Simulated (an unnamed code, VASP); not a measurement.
## Cross-check of CsCrBr3 (perovskite prototype) between VASP and the unnamed code

Aim: how closely do two programs agree when they are given the same cell, functional and k mesh? The cell is invented: As first built, before any earlier steps moved the atoms or strained the cell (in the runner's words): perovskite prototype, lattice guessed from radii. It may not be a known or stable phase. The cell is taken from a series of runs on this material, whose earlier steps may have relaxed, scaled, displaced or heated it; both programs get it as it stands.

Method: plane waves, with VASP 6.6.1 beside it; PBE, DFT+U, in the unnamed code.

### 1. The starting structure

It takes space group Pm-3m (No. 221, cubic). Conventional cell: a = 5.400 Å, b = 5.400 Å, c = 5.400 Å, α = 90.00°, β = 90.00°, γ = 90.00°. Nearest to Cs lie 12 Br at 3.82 Å. Cr has 6 Br at 2.70 Å nearest. Br has 2 Cr at 2.70 Å and 4 Cs at 3.82 Å nearest. As first built, before any earlier steps moved the atoms or strained the cell (in the runner's words): perovskite prototype, lattice guessed from radii. Farther neighbours and most contacts between anions are not listed.

### 2. The unnamed code: relaxation of cell and atoms, PBE, DFT+U

The unnamed code runs on its default PAW (the set named soft_2) files.

The relaxed volume is the usual yardstick between codes: in a stiff, nearly cubic crystal its relative difference is about their pressure difference at one cell divided by the bulk modulus.

Contents of input.yaml:

```yaml
crystal:
  lattice:
    - [5.4, 0.0, 0.0]
    - [0.0, 5.4, 0.0]
    - [0.0, 0.0, 5.4]
  atoms:
    - { symbol: Cs, position: [0.5, 0.5, 0.5] }
    - { symbol: Cr, position: [0.0, 0.0, 0.0], spin: 3.0 }
    - { symbol: Br, position: [0.5, 0.0, 0.0] }
    - { symbol: Br, position: [0.0, 0.5, 0.0] }
    - { symbol: Br, position: [0.0, 0.0, 0.5] }
magnetization:
  spin_polarized: true
kpoints:
  mp_grid: { grid: [4, 4, 4] }
hamiltonian:
  xc: pbe
  hubbard:
    sites: [{ species: Cr, l: d, u_eff: 2.27 }]
    projectors: ortho-atomic
scf:
  occupations: { method: fermi_dirac, width: 0.05 }
output: {}
relax:
  cell: {}
  max_steps: 40
```

Launch:

```
$ dft run input.yaml --threads 4 --pin off --max-ram 8192MiB --backend cpu --events-out ev --progress --plain --runs-dir out
```

Numbers of over 12 decimals in the logs are rounded to 6 here.

The log of the run:

```text
Engine: dft, aarch64-unknown-linux-gnu
Pseudopotentials: kind: paw
Pseudopotential: Cs, paw, valence charge 9, recommended cutoff 420 eV (normal), Cs.paw
Pseudopotential: Cr, paw, valence charge 14, recommended cutoff 420 eV (normal), Cr.paw
Pseudopotential: Br, paw, valence charge 7, recommended cutoff 420 eV (normal), Br.paw
Functional definition: PBE
  parameter kappa = 0.804
  parameter beta = 0.066725
  exchange = pbe_x(kappa = kappa, mu = beta*pi^2/3)
  correlation = pbe_c(beta = beta)
Crystal: 5 atoms, lattice volume = 157.464 Å³
Basis set: ecut = 420 eV, 3071 PW (Γ), exchange–correlation on 80×80×80 points (8 copies of the dense FFT grid, shifted against one another)
Bands: 29, of which v1, the nominal top of the filled ones, is band 22 counted from 1 (21 counted from 0)
Symmetry: 48 space group operations
Space group: Pm-3m (ITA 221), of the structure as read, at distance tolerance 5.4e-5 Å
Magnetic group: BNS 221.92 (UNI 1594), of the structure as read, at distance tolerance 5.4e-5 Å
k-points: 10 of 64
Non-local potential: Cs, projectors of the file, l = 0: 3, l = 1: 2, l = 2: 2, l = 3: 2
Non-local potential: Cr, projectors of the file, l = 0: 3, l = 1: 2, l = 2: 3, l = 3: 1
Non-local potential: Br, projectors of the file, l = 0: 2, l = 1: 2, l = 2: 2
PAW form: soft (Blöchl's): semilocal exchange-correlation on the pseudo side does not see the compensation charge
PAW one-centre angular grid: Cs, 194 points (default); XC on 64 Gauss nodes
PAW one-centre angular grid: Cr, 590 points (default); XC on 64 Gauss nodes
PAW one-centre angular grid: Br, 110 points (default); XC on 64 Gauss nodes
Initial density: superposition of atomic densities (chi_scale 0.1, normalization cell, long waves kept (reshape's long-wave potential 0.00 eV rms))
Starting moments: Σ|m| = 3 μB on 1 of 5 sites
Initial wavefunctions: pseudopotential atomic-orbital guess
Functional: x = pbe(κ = 0.804, μ = 0.219515), c = pbe(β = 0.066725)
SCF iter   1: F=—  HF=-17403.012205 eV  |F-HF|=—  |Δ(HF+E_count)|=         —  Δρ=5.00e-2 (↑5.00e-2 ↓2.92e-2)  dr2=2.65e0  dr2_m=2.03e0  M=4.000 μB ∫|m|=4.362 μB  β_m=1.00  ethr=3.10e-3  ⟨swp⟩=9.3  Hψ=2920  notcnv=0
preconditioner: auto → Kerker (q_TF=auto, 2.206 Å⁻¹)  [metal: Δε(μ)=0.076 eV  Ē_g=9.283 eV  σ=0.050 eV  W_gap=0.36  n_scr=26 (ndim 8)  ℏωp=17.3 eV  f_vac=0.000  D(μ)=2.61/eV (n_scr^D=18)]
spin=Collinear: Kerker preconditioning applied to the charge; magnetization (m = ρ↑ − ρ↓) channel mixes plain (no charge-response kernel on spin).
SCF iter   2: F=—  HF=-17402.851078 eV  |F-HF|=—  |Δ(HF+E_count)|=   1.61e-1  Δρ=9.59e-3 (↑9.59e-3 ↓8.79e-3)  dr2=1.26e0  dr2_m=2.62e-3  M=4.000 μB ∫|m|=4.408 μB  β_m=1.00  ethr=3.10e-3  ⟨swp⟩=2.4  Hψ=884  notcnv=0  defer=37
SCF iter   3: F=—  HF=-17402.810823 eV  |F-HF|=—  |Δ(HF+E_count)|=   4.03e-2  Δρ=5.96e-3 (↑5.96e-3 ↓4.73e-3)  dr2=5.94e-1  dr2_m=2.96e-3  M=4.000 μB ∫|m|=4.384 μB  β_m=0.30  ethr=2.86e-3  ⟨swp⟩=3.0  Hψ=890  notcnv=0  defer=37
SCF iter   4: F=—  HF=-17402.695816 eV  |F-HF|=—  |Δ(HF+E_count)|=   1.15e-1  Δρ=3.36e-3 (↑3.36e-3 ↓3.08e-3)  dr2=1.25e-1  dr2_m=1.03e-3  M=4.000 μB ∫|m|=4.400 μB  β_m=1.00  ethr=1.35e-3  ⟨swp⟩=2.9  Hψ=1120  notcnv=0  defer=40
SCF iter   5: F=—  HF=-17402.714832 eV  |F-HF|=—  |Δ(HF+E_count)|=   1.90e-2  Δρ=2.58e-3 (↑2.58e-3 ↓2.48e-3)  dr2=6.39e-2  dr2_m=1.27e-4  M=4.000 μB ∫|m|=4.406 μB  β_m=1.00  ethr=2.85e-4  ⟨swp⟩=2.5  Hψ=784  notcnv=0  defer=37
SCF iter   6: F=—  HF=-17402.731796 eV  |F-HF|=—  |Δ(HF+E_count)|=   1.70e-2  Δρ=1.24e-3 (↑1.24e-3 ↓9.20e-4)  dr2=7.74e-3  dr2_m=1.52e-4  M=4.000 μB ∫|m|=4.427 μB  β_m=1.00  ethr=1.45e-4  ⟨swp⟩=2.4  Hψ=1082  notcnv=0  defer=37
SCF iter   7: F=—  HF=-17402.746484 eV  |F-HF|=—  |Δ(HF+E_count)|=   1.47e-2  Δρ=6.42e-4 (↑6.42e-4 ↓5.12e-4)  dr2=2.82e-3  dr2_m=3.80e-5  M=4.000 μB ∫|m|=4.430 μB  β_m=1.00  ethr=1.76e-5  ⟨swp⟩=1.8  Hψ=937  notcnv=0  defer=37
SCF iter   8: F=—  HF=-17402.753665 eV  |F-HF|=—  |Δ(HF+E_count)|=   7.18e-3  Δρ=3.07e-4 (↑3.07e-4 ↓2.90e-4)  dr2=3.47e-4  dr2_m=4.88e-6  M=4.000 μB ∫|m|=4.429 μB  β_m=0.30  ethr=6.40e-6  ⟨swp⟩=2.0  Hψ=921  notcnv=0  defer=37
Mixer restart at iter 8: flushing history
spin-set hold released at iteration 8 (site moments contracting): the magnetisation degrees of freedom join the quasi-Newton model from the next iteration; the mixer history was flushed
SCF iter   9: F=—  HF=-17402.758040 eV  |F-HF|=—  |Δ(HF+E_count)|=   4.37e-3  Δρ=2.58e-4 (↑2.28e-4 ↓2.58e-4)  dr2=2.60e-4  dr2_m=1.16e-5  M=4.000 μB ∫|m|=4.430 μB  β_m=0.65  ethr=7.89e-7  ⟨swp⟩=2.0  Hψ=836  notcnv=0  defer=37
[...]
- { symbol: Cr, position: [0, 0, 0] }
    - { symbol: Br, position: [0.5, 0, 0] }
    - { symbol: Br, position: [0, 0.5, 0] }
    - { symbol: Br, position: [0, 0, 0.5] }
--- Search for a lower minimum behind the relaxation: the rows below count on from the relaxation's ---
[...]
preconditioner: auto → Kerker (q_TF=auto, 2.205 Å⁻¹)  [metal: Δε(μ)=0.077 eV  Ē_g=9.303 eV  σ=0.050 eV  W_gap=0.36  n_scr=26 (ndim 8)  ℏωp=17.2 eV  f_vac=0.000  D(μ)=2.61/eV (n_scr^D=18)]
spin=Collinear: Kerker preconditioning applied to the charge; magnetization (m = ρ↑ − ρ↓) channel mixes plain (no charge-response kernel on spin).
[...]
spin-set hold released at iteration 11 (site moments contracting): the magnetisation degrees of freedom join the quasi-Newton model from the next iteration; the mixer history was flushed
[...]
SCF iter  13: F=—  HF=-17402.762895 eV  |F-HF|=—  |Δ(HF+E_count)|=   4.52e-4  Δρ=1.83e-5 (↑1.83e-5 ↓1.79e-5)  dr2=5.40e-6  dr2_m=1.39e-8  M=4.000 μB ∫|m|=4.435 μB  β_m=0.63  ethr=3.60e-8  ⟨swp⟩=2.0  Hψ=963  notcnv=0  defer=37
SCF iter  14: F=—  HF=-17402.762895 eV  |F-HF|=—  |Δ(HF+E_count)|=   1.11e-8  Δρ=2.36e-5 (↑2.36e-5 ↓9.91e-6)  dr2=2.15e-6  dr2_m=2.08e-7  M=4.000 μB ∫|m|=4.436 μB  β_m=0.81  ethr=1.23e-8  ⟨swp⟩=2.1  Hψ=738  notcnv=0  defer=37
SCF iter  15: F=—  HF=-17402.762895 eV  |F-HF|=—  |Δ(HF+E_count)|=   4.72e-7  Δρ=6.45e-6 (↑5.85e-6 ↓6.45e-6)  dr2=8.71e-7  dr2_m=9.34e-9  M=4.000 μB ∫|m|=4.436 μB  β_m=0.91  ethr=4.88e-9  ⟨swp⟩=2.2  Hψ=855  notcnv=0  defer=37
SCF iter  16: F=—  HF=-17402.762896 eV  |F-HF|=—  |Δ(HF+E_count)|=   2.00e-7  Δρ=2.07e-6 (↑1.83e-6 ↓2.07e-6)  dr2=1.11e-7  dr2_m=1.38e-10  M=4.000 μB ∫|m|=4.436 μB  β_m=0.95  ethr=1.98e-9  ⟨swp⟩=2.1  Hψ=787  notcnv=0  defer=37
SCF iter  17: F=-17402.762896 eV  HF=-17402.762896 eV  |F-HF|=3.52e-9  |Δ(HF+E_count)|=   3.75e-9  Δρ=9.39e-7 (↑9.39e-7 ↓5.16e-7)  dr2=6.65e-9  dr2_m=1.78e-10  M=4.000 μB ∫|m|=4.436 μB  ethr=2.27e-10  ⟨swp⟩=2.0  Hψ=1087  notcnv=0
SCF 1 converged in 17 iterations: F = -17402.762896 eV  dr2 = 6.65e-9
Symmetry: 16 space group operations
k-points: 18 of 64
Initial density: read from a saved state, or passed on in memory by an earlier SCF of this step, an earlier step, the calling program or the single point that the run made first
Initial wavefunctions: those read from a saved state, or passed on in memory by an earlier step or the calling program
iter 1 solved again at ethr=1.47e-11 eV; its pass at ethr=2.27e-6 eV (dr2=6.45e-9 eV) is discarded
SCF iter   1: F=—  HF=-17402.762896 eV  |F-HF|=—  |Δ(HF+E_count)|=         —  Δρ=1.00e-6 (↑1.00e-6 ↓5.21e-7)  dr2=6.40e-9  dr2_m=2.07e-10  M=4.000 μB ∫|m|=4.436 μB  ethr=1.47e-11  ⟨swp⟩=1.0  Hψ=5882  notcnv=0
spin=Collinear: Kerker preconditioning applied to the charge; magnetization (m = ρ↑ − ρ↓) channel mixes plain (no charge-response kernel on spin).
SCF iter   2: F=—  HF=-17402.762897 eV  |F-HF|=—  |Δ(HF+E_count)|=   9.47e-7  Δρ=6.61e-5 (↑6.61e-5 ↓3.09e-5)  dr2=1.16e-5  dr2_m=5.75e-7  M=4.000 μB ∫|m|=4.436 μB  ethr=2.27e-6  ⟨swp⟩=1.0  Hψ=3803  notcnv=0
SCF iter   3: F=—  HF=-17402.762894 eV  |F-HF|=—  |Δ(HF+E_count)|=   2.02e-6  Δρ=6.81e-6 (↑6.81e-6 ↓3.47e-6)  dr2=7.87e-8  dr2_m=1.54e-8  M=4.000 μB ∫|m|=4.436 μB  ethr=2.27e-10  ⟨swp⟩=2.4  Hψ=3081  notcnv=0
SCF iter   4: F=-17402.762896 eV  HF=-17402.762896 eV  |F-HF|=1.64e-10  |Δ(HF+E_count)|=   1.07e-6  Δρ=2.60e-7 (↑2.60e-7 ↓1.37e-7)  dr2=1.93e-10  dr2_m=8.30e-12  M=4.000 μB ∫|m|=4.436 μB  ethr=2.27e-10  ⟨swp⟩=1.0  Hψ=2232  notcnv=0
a single-point calculation of the run's input, under the relaxation's own `scf.mixing.negative_modes` where the relaxation goes by `scf.lower_state_search: light` itself or types `scf.max_iter`, was made at the relaxed geometry, from the atoms, in 21 SCF iterations in all. It converged +0.0 meV from the relaxation's final energy, with moments (0.00, 3.76, -0.05, -0.05, -0.05 Bohr magnetons, atom by atom), which does not count as lower, and the relaxation's result stands. No further magnetic order was relaxed to its end, and one can end lower (see `relax.adjacent_minimum`).
SCF converged after 6 iterations
Magnetization: 4.0000 μB (24.0000 up, 20.0000 down)
Absolute magnetization: 4.4291 μB (∫|ρ↑−ρ↓|, with the PAW one-centre terms)
Spin contamination: 0.1148 ħ² per cell (⟨S²⟩ above its minimum at these occupations)
Per-site moments (μB) at R_I (Å): [(0.0022273, 1.576751), (3.758361, 1.114931), (-0.053588, 1.114931), (-0.053588, 1.114931), (-0.053588, 1.114931)]
Free energy (F): -17402.762896 eV
Harris-Foulkes:  -17402.762896 eV  (|F-HF|=7.64e-11)
Internal energy: -17402.742664 eV  (E = F + TS)
E sigma→0 (E₀):  -17402.752780 eV
Entropy (-TS):   -0.020231 eV (-4.046 meV/atom)
Fermi energy:    4.966496 eV
--- Per-component energies (eV) ---
  E_band       = -409.474304
  E_kinetic    = 883.574163
  E_local      = -3366.062357  (includes V_loc(G=0)·N_el)
  E_nonlocal   = 327.211343
  E_hartree    = 1332.292719
  E_xc         = -1105.336904
  E_vxc        = -612.308361  (∫ρ·V_xc dr)
  E_hubbard    = 0.835128  (on-site DFT+U / exact-exchange correction)
  E_vhub       = -3.662503  (the Hubbard potential's part of the band-sum identity)
  E_paw        = -13007.315508  (= ΣΔE_a)
  E_vpaw       = -302.812354  (= ΣTr[D̂ρ^β])
  E_aug_tail   = 0.000405  (compensation charges beyond the density's cutoff)
  E_ewald      = -2467.941655
  E_smearing   = -0.020231  (= −TS)
  E_closure    = -0.000000  (closes the sum)
  Σ components = -17402.762896   (vs F -17402.762896, Δ=0.00e0)
--- Forces (eV/Å), atoms counted from 1 ---
  atom   1  Cs     0.00000000    -0.00000000     0.00000000
  atom   2  Cr     0.00000000    -0.00000000     0.00000000
  atom   3  Br     0.00000000     0.00000000    -0.00000000
  atom   4  Br    -0.00000000     0.00000000    -0.00000000
  atom   5  Br    -0.00000000     0.00000000    -0.00000000
  max |Σ_I F_I| component: 1.31e-30 eV/Å
--- Stress (GPa, compression-positive) ---
        0.042658       0.000000      -0.000000
        0.000000       0.042658       0.000000
       -0.000000       0.000000       0.042658
  P = ⅓ Tr σ = 0.0427 GPa (0.427 kbar)
--- Relaxed structure (2 steps of the walk, 2 accepted, 1 SCFs on fresh bases) ---
  F+E_penalty+E_count = -17402.76289557 eV   max|allowed force component| = 1.315e-30 eV/Å   (the final SCF, on the basis selected at the relaxed cell)
  cell:  # Å, volume = 157.9655 Å³
    - [5.405726, 0, 0]
    - [0, 5.405726, 0.0]
    - [0, 0.0, 5.405726]
  atoms:
    - { symbol: Cs, position: [0.5, 0.5, 0.5] }
    - { symbol: Cr, position: [0, 0, 0] }
    - { symbol: Br, position: [0.5, 0, 0] }
    - { symbol: Br, position: [0, 0.5, 0] }
    - { symbol: Br, position: [0, 0, 0.5] }
```

It took 21 s on 4 threads of Arm Neoverse V1, shared host; peak memory 0.8 GiB.

(Continued in part 2 of 2.)

[Lines on the potential files, build, host, timing and source positions are cut from VASP's logs without a mark.]

[Logs are printed without paths, hosts, clocks, repeated set-up lines and the standing remarks that a program may print on its own settings, such as how far it seeks lower states.]

[Hosts, paths, dates, database ids (printed as entryN), source tags and the programs' standing remarks are cut or masked in the printed files.]

[VASP runs that did not converge can be left out without a line of their own.]
